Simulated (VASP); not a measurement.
Wanted: the native input for a VASP 6.6.1 run.

```yaml
Task: relaxation of cell and atoms
Functional: PBE
Potentials_or_basis: VASP PAW PBE potentials, release 64 (Al, In_d, N)
Cutoff: 520 eV
k_mesh: 4 × 4 × 4
Occupations: gaussian, width 0.15 eV
Spin: no spin polarisation
Further_INCAR_settings: PREC = Normal; ALGO = Fast; EDIFF = 0.0001; IBRION = 2; EDIFFG = -0.08; NSW = 24; ISIF = 3
```

The structure of Al3InN4 lies in POSCAR:

```
Al3InN4
1.0
   -2.4598353000      2.4598353000      4.8460295700
    2.4598353000     -2.4598353000      4.8460295700
    2.4598353000      2.4598353000     -4.8460295700
Al In N
3 1 4
Direct
    0.2500000000      0.7500000000      0.5000000000
    0.7500000000      0.2500000000      0.5000000000
    0.0000000000      0.0000000000      0.0000000000
    0.5000000000      0.5000000000      0.0000000000
    0.5000000000      0.0000000000      0.5000000000
    0.0000000000      0.5000000000      0.5000000000
    0.7476819800      0.7476819800      0.0000000000
    0.2523180200      0.2523180200      0.0000000000
```

The cell was built by a generator and needn't be a form met in nature.

The input as run:

INCAR

```
SYSTEM = Al3InN4
  PREC = Normal
  ENCUT = 520
  EDIFF = 1E-4
  ISMEAR = 0
  SIGMA = 0.15
  LREAL = .False.
  LASPH = .True.
  NELM = 60
  ALGO = Fast
  ISIF = 3
  LWAVE = .False.
  LCHARG = .False.
  GGA = PE
  IBRION = 2
  NSW = 24
  EDIFFG = -0.08
```

KPOINTS

```
regular mesh
0
Gamma
  4 4 4
  0 0 0
```

Potentials or basis: VASP PAW PBE potentials, release 64 (Al, In_d, N).

Command:

```sh
$ cat potpaw_PBE.64/Al/POTCAR potpaw_PBE.64/In_d/POTCAR potpaw_PBE.64/N/POTCAR > POTCAR
$ mpirun -np 1 vasp_std > vasp.out
```

It gave:

| Quantity | Value |
| --- | --- |
| Relaxed volume | 9.74 Å³/atom |
| Relaxed cell | a = 5.196 Å, b = 5.196 Å, c = 5.196 Å, α = 131.10°, β = 131.10°, γ = 71.65° |
| Space group after relaxing (to 0.05 Å) | I4/mmm (No. 139) |
| Energy gained by relaxing | 846.8 meV/atom |
| Ionic steps | 9 |
| Pressure after relaxing | 0.1 GPa |
| Largest force after relaxing | 0.040 eV/Å |
| Band gap on the k mesh | 2.19 eV, indirect (least direct gap 3.05 eV) |

Caveat: the k mesh is coarse (spacing up to 0.45 Å⁻¹), so the values aren't converged; the volume moved by over 15 % at a fixed basis, so the end points are rough; spin-orbit coupling is left out, which moves the levels of the heavy elements; the relaxation stopped at a loose force limit of 0.08 eV/Å, so its end isn't a converged minimum.

It took 3.1 min on 1 thread of Intel(R) Xeon(R) Platinum 8259CL CPU @ 2.50GHz (Skylake/Cascade Lake), with other jobs on the host, peak memory 0.23 GiB.
